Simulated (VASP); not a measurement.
Level of theory: PBE GGA with D4 dispersion, VASP's PBE PAW potentials (set 64) (plane waves; VASP).

Input for VASP

POSCAR:
```
Mg2Ge
4.4876620
  0.0000000000   0.7071067310   0.7071067310
  0.7071067310   0.0000000000   0.7071067310
  0.7071067310   0.7071067310   0.0000000000
Mg Ge
2 1
direct
  0.2500000000   0.2500000000   0.2500000000
  0.7500000000   0.7500000000   0.7500000000
  0.0000000000   1.0000000000   1.0000000000
```

INCAR:
```
! general
SYSTEM   =  Mg2Ge
PREC     =  Accurate
ENCUT    =  520
LREAL    =  .FALSE.
LASPH    =  .TRUE.
ICHARG   =  11

! electronic loop
EDIFF    =  1E-7
NELM     =  100
ALGO     =  Normal
LMAXMIX  =  4

! smearing
ISMEAR   =  0
SIGMA    =  0.05

! functional
GGA      =  PE
IVDW     =  13

! output
LWAVE    =  .FALSE.
LCHARG   =  .FALSE.
LORBIT   =  11
```

**KPOINTS**
```
k-points along high-symmetry lines
15
Line-mode
Reciprocal
  0.000000   0.000000   0.000000 ! GAMMA
  0.500000   0.000000   0.500000 ! X

  0.500000   0.000000   0.500000 ! X
  0.625000   0.250000   0.625000 ! U

  0.375000   0.375000   0.750000 ! K
  0.000000   0.000000   0.000000 ! GAMMA

  0.000000   0.000000   0.000000 ! GAMMA
  0.500000   0.500000   0.500000 ! L

  0.500000   0.500000   0.500000 ! L
  0.500000   0.250000   0.750000 ! W

  0.500000   0.250000   0.750000 ! W
  0.500000   0.000000   0.500000 ! X
```

POTCAR, in this order: Mg Ge_d (PBE.64 set). Program: vasp_std. Read from the step before: CHGCAR.

What VASP printed:

File OSZICAR:
```
       N       E                     dE             d eps       ncg     rms          rms(c)
DAV:   1     0.766023713548E+02    0.76602E+02   -0.90623E+03  2430   0.231E+03
DAV:   2     0.191141528036E+01   -0.74691E+02   -0.72362E+02  2420   0.410E+02
DAV:   3    -0.684990188229E+01   -0.87613E+01   -0.84781E+01  2965   0.949E+01
DAV:   4    -0.708845892589E+01   -0.23856E+00   -0.23826E+00  2758   0.164E+01
DAV:   5    -0.709403982207E+01   -0.55809E-02   -0.55805E-02  3006   0.263E+00
DAV:   6    -0.709424826713E+01   -0.20845E-03   -0.20844E-03  2832   0.419E-01
DAV:   7    -0.709425957556E+01   -0.11308E-04   -0.11309E-04  3370   0.910E-02
DAV:   8    -0.709425980585E+01   -0.23029E-06   -0.23019E-06  2705   0.100E-02
DAV:   9    -0.709425982133E+01   -0.15481E-07   -0.15417E-07  2207   0.245E-03
   1 F= -.77352931E+01 E0= -.77348918E+01  d E =-.802585E-03
```

**OUTCAR**
```
 val. band max:        3.6364233492   @ k =   0.0000   0.0000   0.0000

 cond. band min:       3.7639321234   @ k =   0.5000   0.0000   0.5000



 k-point     1 :       0.0000    0.0000    0.0000
  band No.  band energies     occupation
      1     -20.0450      2.00000
      2     -20.0450      2.00000
      3     -20.0450      2.00000
      4     -20.0262      2.00000
      5     -20.0262      2.00000
      6      -6.1858      2.00000
      7       3.6364      1.95920
      8       3.6364      1.95919
      9       3.6364      1.95919
     10       4.7767      0.00000
     11       6.4924      0.00000
     12       6.4924      0.00000
     13       6.4924      0.00000

 k-point     2 :       0.0357    0.0000    0.0357
  band No.  band energies     occupation
      1     -20.0450      2.00000
      2     -20.0450      2.00000
      3     -20.0450      2.00000
      4     -20.0262      2.00000
      5     -20.0261      2.00000
      6      -6.1712      2.00000
      7       3.4400      2.00000
      8       3.5820      1.99966
      9       3.5820      1.99966
     10       4.9847      0.00000
     11       6.4339      0.00000
     12       6.5700      0.00000
     13       6.5700      0.00000

 k-point     3 :       0.0714    0.0000    0.0714
  band No.  band energies     occupation
      1     -20.0451      2.00000
      2     -20.0449      2.00000
      3     -20.0449      2.00000
      4     -20.0262      2.00000
      5     -20.0261      2.00000
      6      -6.1277      2.00000
      7       3.0455      2.00000
      8       3.4353      2.00000
      9       3.4353      2.00000
     10       5.4073      0.00000
     11       6.2753      0.00000
     12       6.7855      0.00000
     13       6.7855      0.00000

 k-point     4 :       0.1071    0.0000    0.1071
  band No.  band energies     occupation
      1     -20.0452      2.00000
      2     -20.0448      2.00000
      3     -20.0448      2.00000
      4     -20.0262      2.00000
...
```

The density is held fixed in this step, so its total energy and stress have no physical meaning.

The compound is Mg2Ge in the antifluorite structure. It was relaxed first.
